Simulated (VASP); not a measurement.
These are PBEsol GGA, VASP's PBE PAW potentials (set 64) (plane waves; VASP 6.6.1) values and carry that method's errors.

A VASP calculation is set up with these files.

**KPOINTS**
```
k-points along high-symmetry lines
8
Line-mode
Reciprocal
  0.000000   0.000000   0.000000 ! GAMMA
 -0.500000  -0.500000   0.000000 ! Y

 -0.500000  -0.500000   0.000000 ! Y
 -0.625000  -0.375000   0.000000 ! C_0

 -0.375000   0.375000   0.000000 ! SIGMA_0
  0.000000   0.000000   0.000000 ! GAMMA

  0.000000   0.000000   0.000000 ! GAMMA
  0.500000   0.500000   0.500000 ! Z

  0.500000   0.500000   0.500000 ! Z
  0.125000   0.875000   0.500000 ! A_0

 -0.125000   0.125000   0.500000 ! E_0
  0.000000   0.000000   0.500000 ! T

  0.000000   0.000000   0.500000 ! T
 -0.500000  -0.500000   0.000000 ! Y

  0.000000   0.000000   0.000000 ! GAMMA
 -0.500000   0.000000   0.000000 ! S

 -0.500000   0.000000   0.000000 ! S
  0.000000   0.500000   0.500000 ! R

  0.000000   0.500000   0.500000 ! R
  0.500000   0.500000   0.500000 ! Z

  0.500000   0.500000   0.500000 ! Z
  0.000000   0.000000   0.500000 ! T
```

**INCAR**
```
# general
SYSTEM   =  Ag3Ir
PREC     =  Accurate
ENCUT    =  400
LREAL    =  .FALSE.
LASPH    =  .TRUE.
ICHARG   =  11

# electronic loop
EDIFF    =  1E-7
NELM     =  100
ALGO     =  Normal
LMAXMIX  =  6

# smearing
ISMEAR   =  0
SIGMA    =  0.05

# functional
GGA      =  PS

# output
LWAVE    =  .FALSE.
LCHARG   =  .FALSE.
LORBIT   =  11
```

File POSCAR:
```
Ag3Ir
1
   -0.1030616789     3.9213992837     4.1022899324
    3.9213992837    -0.1030616789     4.1022899324
    1.9091688025     1.9091688025    -0.0000000000
Ir Ag
1 3
Direct
  0.0000000000   0.0000000000   1.0000000000
  0.0000000000   0.5000000000   1.0000000000
  0.5000000000   0.0000000000   0.0000000000
  0.5000000000   0.5000000000   0.0000000000
```

POTCAR, in this order: Ir Ag (PBE.64 set). Program: vasp_std. Read from the step before: CHGCAR.

Output of the run:

### OSZICAR
```
       N       E                     dE             d eps       ncg     rms          rms(c)
DAV:   1     0.269109868786E+03    0.26911E+03   -0.18755E+04  4480   0.137E+03
DAV:   2    -0.823430247187E+01   -0.27734E+03   -0.27004E+03  4554   0.356E+02
DAV:   3    -0.163791283871E+02   -0.81448E+01   -0.79671E+01  4950   0.636E+01
DAV:   4    -0.165026709753E+02   -0.12354E+00   -0.12319E+00  4743   0.782E+00
DAV:   5    -0.165053957524E+02   -0.27248E-02   -0.27234E-02  4984   0.115E+00
DAV:   6    -0.165054871980E+02   -0.91446E-04   -0.91437E-04  5122   0.209E-01
DAV:   7    -0.165054907723E+02   -0.35743E-05   -0.35738E-05  5045   0.370E-02
DAV:   8    -0.165054909444E+02   -0.17214E-06   -0.17177E-06  4455   0.770E-03
DAV:   9    -0.165054909520E+02   -0.75329E-08   -0.73626E-08  2939   0.164E-03
   1 F= -.16505491E+02 E0= -.16503652E+02  d E =-.367714E-02
```

OUTCAR:
```
 val. band max:        8.9680225594   @ k =  -0.0179   0.0179   0.5000

 cond. band min:       8.9714826031   @ k =  -0.2679   0.2679   0.0000



 k-point     1 :       0.0000    0.0000    0.0000
  band No.  band energies     occupation
      1       0.2633      2.00000
      2       1.9858      2.00000
      3       2.0920      2.00000
      4       2.2308      2.00000
      5       2.4291      2.00000
      6       3.6204      2.00000
      7       3.7252      2.00000
      8       4.2550      2.00000
      9       4.2771      2.00000
     10       4.5148      2.00000
     11       4.6337      2.00000
     12       4.7025      2.00000
     13       5.5133      2.00000
     14       5.6509      2.00000
     15       6.0563      2.00000
     16       6.0903      2.00000
     17       6.1673      2.00000
     18       7.8743      2.00000
     19       8.1813      2.00000
     20       8.2109      2.00000
     21       8.3494      2.00000
     22       9.1740      0.00000
     23       9.2847      0.00000
     24      10.1337      0.00000
     25      13.0693      0.00000

 k-point     2 :      -0.0714   -0.0714    0.0000
  band No.  band energies     occupation
      1       0.3189      2.00000
      2       2.0138      2.00000
      3       2.1110      2.00000
      4       2.2576      2.00000
      5       2.4500      2.00000
      6       3.6173      2.00000
      7       3.7111      2.00000
      8       4.2744      2.00000
      9       4.2935      2.00000
     10       4.5336      2.00000
     11       4.6134      2.00000
     12       4.7152      2.00000
     13       5.5166      2.00000
     14       5.6097      2.00000
     15       6.0025      2.00000
     16       6.0383      2.00000
     17       6.1390      2.00000
     18       7.5536      2.00000
     19       7.8373      2.00000
     20       8.3673      2.00000
     21       8.7896      2.00000
     22       9.1598      0.00000
     23       9.2543      0.00000
     24       9.8368      0.00000
...
```

Ag3Ir is a metal here: the "val. band max" and "cond. band min" are only the highest filled and lowest empty levels among the sampled k-points, on either side of the Fermi level, and not the edges of a gap. The density is held fixed in this step, so its total energy and stress have no physical meaning. Unless said otherwise, spin-orbit coupling is left out, though it shifts the bands of the heavy elements here.

The structure was generated: Ag3Ir was put into an ordered model structure (Cmmm), which need not be its known phase. It was relaxed first.
